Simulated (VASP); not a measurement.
Level of theory: PBE GGA, VASP's PBE PAW potentials (set 64) (plane waves; VASP).

Input for VASP

INCAR:
```
ALGO = Normal
DIPOL = 0.5 0.5 0.5
EDIFF = 1E-6
ENCUT = 400
GGA = PE
IDIPOL = 3
ISMEAR = 0
LASPH = .TRUE.
LCHARG = .FALSE.
LDIPOL = .TRUE.
LMAXMIX = 4
LORBIT = 11
LREAL = .FALSE.
LVHAR = .TRUE.
LWAVE = .FALSE.
NELM = 100
NELMIN = 4
PREC = Normal
SIGMA = 0.05
SYSTEM = GaAs(110) slab
```

### POSCAR
```
GaAs(110) slab
31.50950
  0.1823721150   0.0000000000   0.0000000000
  0.0000000000   0.1289565491   0.0000000000
  0.0000000000   0.0000000000   0.9999999851
Ga As
8 8
direct
  0.9422207320   0.0000000000   0.7116918924
  0.5177254553   0.5000000000   0.6648216617
  0.0107256685   0.0000000000   0.5960681473
  0.5104257529   0.5000000000   0.5332362300
  0.0104257529   0.0000000000   0.4667637700
  0.5107256685   0.5000000000   0.4039318527
  0.0177254553   0.0000000000   0.3351783383
  0.4422207320   0.5000000000   0.2883081076
  0.2660763936   0.0000000000   0.6608077034
  0.7336209838   0.5000000000   0.7340576544
  0.2602872747   0.0000000000   0.5316109121
  0.7589177392   0.5000000000   0.5981278104
  0.2589177392   0.0000000000   0.4018721896
  0.7602872747   0.5000000000   0.4683890879
  0.2336209838   0.0000000000   0.2659423456
  0.7660763936   0.5000000000   0.3391922966
```

### KPOINTS
```
Regular mesh
0
Gamma
4 5 1
```

POTCAR, in this order: Ga_d As (PBE.64 set). Program: vasp_std. Read from the step before: WAVECAR.

What VASP printed:

OSZICAR:
```
       N       E                     dE             d eps       ncg     rms          rms(c)
DAV:   1    -0.644621375217E+02   -0.64462E+02   -0.11015E-05  1968   0.850E-02    0.288E-03
DAV:   2    -0.644621367724E+02    0.74926E-06   -0.53662E-06  1718   0.515E-02    0.142E-03
DAV:   3    -0.644621368302E+02   -0.57757E-07   -0.17621E-06  1056   0.101E-02    0.108E-03
DAV:   4    -0.644621368860E+02   -0.55850E-07   -0.10449E-06   940   0.104E-02
   1 F= -.64462137E+02 E0= -.64462137E+02  d E =-.982028E-13
```

File OUTCAR:
```
------------------------ aborting loop because EDIFF is reached ----------------------------------------
  FORCE on cell =-STRESS in cart. coord.  units (eV):
  Direction    XX          YY          ZZ          XY          YZ          ZX
  --------------------------------------------------------------------------------------
  Total       -1.4748632     -2.0155327     -0.9266034      0.0000000      0.0000000      0.0000000
  in kB       -3.2117074     -4.3890858     -2.0177999      0.0000000      0.0000000      0.0000000
  external PRESSURE =      -3.2061977 kB  Pullay stress =       0.0000000 kB
  volume of cell :      735.74
      direct lattice vectors                 reciprocal lattice vectors
     5.746454157  0.000000000  0.000000000     0.174020356  0.000000000  0.000000000
     0.000000000  4.063356383  0.000000000     0.000000000  0.246101967  0.000000000
     0.000000000  0.000000000 31.509499531     0.000000000  0.000000000  0.031736461
 POSITION                                       TOTAL-FORCE (eV/Angst)
 -----------------------------------------------------------------------------------
      5.41443      0.00000     22.42506        -0.002047      0.000000     -0.005901
      2.97509      2.03168     20.94820        -0.009324      0.000000     -0.004102
      0.06163      0.00000     18.78181         0.006784      0.000000     -0.004825
      2.93314      2.03168     16.80201         0.010360      0.000000      0.000445
      0.05991      0.00000     14.70749         0.010360      0.000000     -0.000445
      2.93486      2.03168     12.72769         0.006784      0.000000      0.004825
      0.10186      0.00000     10.56130        -0.009324      0.000000      0.004102
      2.54120      2.03168      9.08444        -0.002047      0.000000      0.005901
      1.52900      0.00000     20.82172        -0.002600      0.000000      0.001397
      4.21572      2.03168     23.12979        -0.008725      0.000000     -0.009547
      1.49573      0.00000     16.75079         0.004573      0.000000      0.008970
      4.36109      2.03168     18.84671         0.000979      0.000000     -0.017106
      1.48786      0.00000     12.66279         0.000979      0.000000      0.017106
      4.36896      2.03168     14.75871         0.004573      0.000000     -0.008970
      1.34249      0.00000      8.37971        -0.008725      0.000000      0.009547
      4.40222      2.03168     10.68778        -0.002600      0.000000     -0.001397
 -----------------------------------------------------------------------------------
    total drift:                                0.008527     -0.000000     -0.000150
  FREE ENERGIE OF THE ION-ELECTRON SYSTEM (eV)
  ---------------------------------------------------
  free  energy   TOTEN  =       -64.4621368860 eV

  energy  without entropy=      -64.4621368860  energy(sigma->0) =      -64.46213689

 total charge

# of ion       s       p       d       tot
------------------------------------------
    1        0.951   0.655   9.969  11.575
    2        0.881   0.738   9.985  11.603
    3        0.883   0.747   9.984  11.614
    4        0.883   0.750   9.985  11.617
    5        0.883   0.750   9.985  11.617
    6        0.883   0.747   9.984  11.614
    7        0.881   0.738   9.985  11.603
    8        0.951   0.655   9.969  11.575
    9        1.217   1.558   0.028   2.803
   10        1.263   1.465   0.024   2.752
   11        1.214   1.561   0.028   2.803
   12        1.216   1.554   0.027   2.798
   13        1.216   1.554   0.027   2.798
   14        1.214   1.561   0.028   2.803
   15        1.263   1.465   0.024   2.752
   16        1.217   1.558   0.028   2.803
--------------------------------------------------
tot         17.015  18.056  80.060 115.131
```
(Selected blocks of OUTCAR.)

The run did not end as a converged relaxation.

The cell is a thin slab with vacuum, built from GaAs (zinc blende): (110) face.
